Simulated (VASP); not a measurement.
Computed with PBE GGA, VASP's PBE PAW potentials (set 64) (plane waves; VASP).

VASP input:

POSCAR:
```
MoSe2
1
    1.6598818529     0.9583333732     7.0737501045
   -1.6598818529     0.9583333732     7.0737501045
    0.0000000000    -1.9166667463     7.0737501045
Mo Se
1 2
Direct
  0.6667881352   0.6667881352   0.6667881352
  0.4121669724   0.4121669724   0.4121669724
  0.2547148923   0.2547148923   0.2547148923
```

File KPOINTS:
```
k-points along high-symmetry lines
12
Line-mode
Reciprocal
  0.000000   0.000000   0.000000 ! GAMMA
 -0.500000  -0.500000  -0.500000 ! T

 -0.500000  -0.500000  -0.500000 ! T
 -0.500000  -0.179681  -0.820319 ! H_2

 -0.179681   0.179681  -0.500000 ! H_0
  0.000000   0.000000  -0.500000 ! L

  0.000000   0.000000  -0.500000 ! L
  0.000000   0.000000   0.000000 ! GAMMA

  0.000000   0.000000   0.000000 ! GAMMA
  0.000000   0.339840  -0.339841 ! S_0

 -0.339840   0.000000  -0.660160 ! S_2
 -0.500000   0.000000  -0.500000 ! F

 -0.500000   0.000000  -0.500000 ! F
  0.000000   0.000000   0.000000 ! GAMMA
```

**INCAR**
```
ALGO = Normal
EDIFF = 1E-6
ENCUT = 400
GGA = PE
ICHARG = 11
ISMEAR = 0
LASPH = .True.
LCHARG = .False.
LMAXMIX = 4
LREAL = .False.
LWAVE = .False.
NELM = 100
PREC = Accurate
SIGMA = 0.05
SYSTEM = MoSe2
```

POTCAR, in this order: Mo_sv Se (PBE.64 set). Program: vasp_std. Read from the step before: CHGCAR.

Output

OSZICAR:
```
       N       E                     dE             d eps       ncg     rms          rms(c)
DAV:   1     0.135100987738E+03    0.13510E+03   -0.13625E+04  3512   0.114E+03
DAV:   2    -0.142098238833E+02   -0.14931E+03   -0.14695E+03  3831   0.286E+02
DAV:   3    -0.186512490846E+02   -0.44414E+01   -0.44012E+01  3202   0.454E+01
DAV:   4    -0.187149687911E+02   -0.63720E-01   -0.63465E-01  3777   0.512E+00
DAV:   5    -0.187154542084E+02   -0.48542E-03   -0.48531E-03  3328   0.443E-01
DAV:   6    -0.187154608351E+02   -0.66267E-05   -0.66267E-05  3703   0.530E-02
DAV:   7    -0.187154609855E+02   -0.15039E-06   -0.15040E-06  3049   0.662E-03
   1 F= -.18715461E+02 E0= -.18715461E+02  d E =-.760156E-20
```

File OUTCAR:
```
 val. band max:        5.0101535568   @ k =  -0.5000  -0.5000  -0.5000

 cond. band min:       6.2366028622   @ k =   0.0000   0.1854  -0.1854



 k-point     1 :       0.0000    0.0000    0.0000
  band No.  band energies     occupation
      1     -55.9553      2.00000
      2     -30.1011      2.00000
      3     -29.9410      2.00000
      4     -29.9410      2.00000
      5      -9.3209      2.00000
      6      -8.2147      2.00000
      7      -0.7537      2.00000
      8       2.7605      2.00000
      9       2.7605      2.00000
     10       3.7275      2.00000
     11       3.7275      2.00000
     12       3.8268      2.00000
     13       4.3253      2.00000
     14       7.6864      0.00000
     15       7.6864      0.00000
     16       7.9647      0.00000
     17       7.9648      0.00000

 k-point     2 :      -0.0455   -0.0455   -0.0455
  band No.  band energies     occupation
      1     -55.9553      2.00000
      2     -30.1010      2.00000
      3     -29.9409      2.00000
      4     -29.9409      2.00000
      5      -9.3193      2.00000
      6      -8.2173      2.00000
      7      -0.7451      2.00000
      8       2.7604      2.00000
      9       2.7604      2.00000
     10       3.7277      2.00000
     11       3.7277      2.00000
     12       3.7667      2.00000
     13       4.3721      2.00000
     14       7.6871      0.00000
     15       7.6871      0.00000
     16       7.9639      0.00000
     17       7.9639      0.00000

 k-point     3 :      -0.0909   -0.0909   -0.0909
  band No.  band energies     occupation
      1     -55.9553      2.00000
      2     -30.1011      2.00000
      3     -29.9410      2.00000
      4     -29.9410      2.00000
      5      -9.3147      2.00000
      6      -8.2249      2.00000
      7      -0.7197      2.00000
      8       2.7601      2.00000
      9       2.7601      2.00000
     10       3.6276      2.00000
     11       3.7281      2.00000
     12       3.7282      2.00000
...
```

The density is held fixed in this step, so its total energy and stress have no physical meaning. Without a dispersion term in the relaxation, distances and binding between the weakly bound layers, chains or molecules are unreliable, and so is what depends on them.

The structure comes from a computed database's MoSe2 entry (R3m); how it stands against other phases isn't given here. It was relaxed first.
